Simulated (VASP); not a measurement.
All values below come from PBEsol GGA, VASP's PBE PAW potentials (set 64) (plane waves; VASP 6.6.1).

A VASP calculation is set up with these files.

### POSCAR
```
InP
1
   -0.0000000000     2.7007773230     2.7007773230
    2.7007773230    -0.0000000000     2.7007773230
    2.7007773230     2.7007773230     0.0000000000
In P
1 1
Direct
  0.0000000000   0.0000000000   0.0000000000
  0.2500000000   0.2500000000   0.2500000000
```

File KPOINTS:
```
Automatic mesh
0
Gamma
8 8 8
0 0 0
```

### INCAR
```
# general
SYSTEM =InP
PREC   =Accurate
ENCUT  =500
LREAL  =.FALSE.   # projection in real space or not
LASPH  =.TRUE.

# electronic loop
EDIFF  =1E-6
NELM   =100   # most electronic steps
ALGO   =Normal
LMAXMIX=4   # l cut-off of mixed one-centre charges

# smearing
ISMEAR =0
SIGMA  =0.05

# functional
GGA    =PS

# ions
IBRION =2
NSW    =40   # most ionic steps
ISIF   =3   # ions, shape and volume
EDIFFG =-0.02   # ionic stop
PSTRESS=300

# output
LWAVE  =.FALSE.
LCHARG =.FALSE.
```

POTCAR, in this order: In_d P (PBE.64 set). Program: vasp_std.

Output of the run:

### OSZICAR
```
       N       E                     dE             d eps       ncg     rms          rms(c)
DAV:   1     0.115470188702E+03    0.11547E+03   -0.85118E+03   754   0.162E+03
DAV:   2    -0.127984134423E+01   -0.11675E+03   -0.11324E+03   809   0.347E+02
DAV:   3    -0.868973804372E+01   -0.74099E+01   -0.73708E+01   957   0.927E+01
DAV:   4    -0.887342105282E+01   -0.18368E+00   -0.18361E+00   907   0.147E+01
DAV:   5    -0.888198362834E+01   -0.85626E-02   -0.85623E-02  1103   0.287E+00    0.837E+00
DAV:   6    -0.838108205900E+01    0.50090E+00   -0.78952E-01  1092   0.220E+01    0.471E+00
DAV:   7    -0.831024540454E+01    0.70837E-01   -0.31668E-01  1028   0.703E+00    0.143E+00
DAV:   8    -0.830608935912E+01    0.41560E-02   -0.32924E-02   979   0.294E+00    0.740E-01
DAV:   9    -0.830602791576E+01    0.61443E-04   -0.19578E-03  1076   0.714E-01    0.363E-01
DAV:  10    -0.830607348821E+01   -0.45572E-04   -0.29008E-04  1147   0.373E-01    0.175E-01
DAV:  11    -0.830608225119E+01   -0.87630E-05   -0.15251E-04  1077   0.248E-01    0.115E-01
DAV:  12    -0.830607727063E+01    0.49806E-05   -0.17887E-05   889   0.576E-02    0.183E-02
DAV:  13    -0.830607740191E+01   -0.13129E-06   -0.29539E-06   886   0.136E-02
   1 F= -.92861503E+00 E0= -.92861503E+00  d E =-.928615E+00
```

### OUTCAR
```
------------------------ aborting loop because EDIFF is reached ----------------------------------------
  FORCE on cell =-STRESS in cart. coord.  units (eV):
  Direction    XX          YY          ZZ          XY          YZ          ZX
  --------------------------------------------------------------------------------------
  Total        7.3675052      7.3675052      7.3675052      0.0000000     -0.0000000      0.0000000
  in kB      299.5950958    299.5950958    299.5950958      0.0000000     -0.0000000      0.0000000
  external PRESSURE =      -0.4049042 kB  Pullay stress =     300.0000000 kB
  volume of cell :       39.40
      direct lattice vectors                 reciprocal lattice vectors
     0.000000000  2.700777323  2.700777323    -0.185131886  0.185131886  0.185131886
     2.700777323  0.000000000  2.700777323     0.185131886 -0.185131886  0.185131886
     2.700777323  2.700777323  0.000000000     0.185131886  0.185131886 -0.185131886
  FREE ENERGIE OF THE ION-ELECTRON SYSTEM (eV)
  ---------------------------------------------------
  free  energy   TOTEN  =        -8.3060774019 eV

  energy  without entropy=       -8.3060774019  energy(sigma->0) =       -8.30607740
  enthalpy is  TOTEN    =        -0.9286150275 eV   P V=        7.3774623744

 reached required accuracy - stopping structural energy minimisation
```
(Selected blocks of OUTCAR.)

The compound is InP in the zinc blende structure. It was relaxed first under an external pressure of 30 GPa. Zinc blende is hypothetical at this pressure: real InP turns to a denser, rock-salt-type structure well below it, which a relaxation from the two-atom zinc blende cell doesn't find.
